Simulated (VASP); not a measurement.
# SiH₃I, molecular dynamics at constant energy: which settings are enough?

SiH₃I, molecule in box, 5 atoms in the cell. PBE, molecular dynamics; PAW potentials Si, I, H (PBE set). VASP 6.6.1.

Wanted: spread of the conserved energy within 1 meV/atom.

Ensemble: NVE; Temperature set (K): 1000; Hydrogen mass (amu): natural.

POSCAR:
```
SiH3I
1.0
   13.0000000000      0.0000000000      0.0000000000
    0.0000000000     12.0000000000      0.0000000000
    0.0000000000      0.0000000000     12.0000000000
Si I H
1 1 3
Direct
    0.4589038500      0.4857041700      0.5032458300
    0.6183884600      0.4029875000      0.5711708300
    0.3836115400      0.4873458300      0.5958458300
    0.4200038500      0.4169541700      0.4098208300
    0.4811423100      0.6005125000      0.4649125000
```

## Time step (fs)

| Time step (fs) | Spread of the conserved energy (meV/atom) | Time (s) |
|---|---|---|
| 3 | 17.1 | 35 |
| 2 | 4.8 | 42 |
| 1.5 | 2.4 | 46 |
| 1 | 1.0 | 52 |
| 0.75 | 0.5 | 60 |
| 0.5 | 0.2 | 80 |
| 0.25 (reference) | 0.1 | 138 |

Chosen: 1, the loosest value from which every tighter one stays within the tolerance.

## All choices together

| Input | Spread of the conserved energy (meV/atom) | Time (s) |
|---|---|---|
| chosen settings | 1.0 | 52 |
| reference settings throughout | 0.1 | 138 |

The tolerance is met.

## The input

INCAR:
```
SYSTEM = SiH3I
GGA = PE ; PREC = Normal
ENCUT = 250 ; EDIFF = 1E-6
NELMIN = 4 ; NELM = 60
ALGO = Normal ; LREAL = Auto
LASPH = .TRUE. ; ISMEAR = 0
SIGMA = 0.05 ; ISYM = 0
LWAVE = .FALSE. ; LCHARG = .FALSE.
IBRION = 0 ; NSW = 40
POTIM = 1.0 ; TEBEG = 1000
MDALGO = 1 ; ANDERSEN_PROB = 0.0
ISIF = 0 ; RANDOM_SEED = 413485 0 0
NCORE = 4
```

KPOINTS:
```
k-points
0
Gamma
  1 1 1
```

Commands:
```
cat potpaw_PBE.64/Si/POTCAR potpaw_PBE.64/I/POTCAR potpaw_PBE.64/H/POTCAR > POTCAR
mpirun -np 4 vasp_gam > vasp.out
```

Limits: 40 fs of 5 atoms are too short for converged averages.

The chosen input took VASP 6.6.1 52 s on 4 cores (Intel Xeon 6975P-C (Granite Rapids)), a shared host.

## An input that fails: time step far too long

It runs to its end, but gives no usable result.

Changed tags against the starting input:
```
- NSW = 80
- POTIM = 0.5
+ NSW = 20
+ POTIM = 5
```
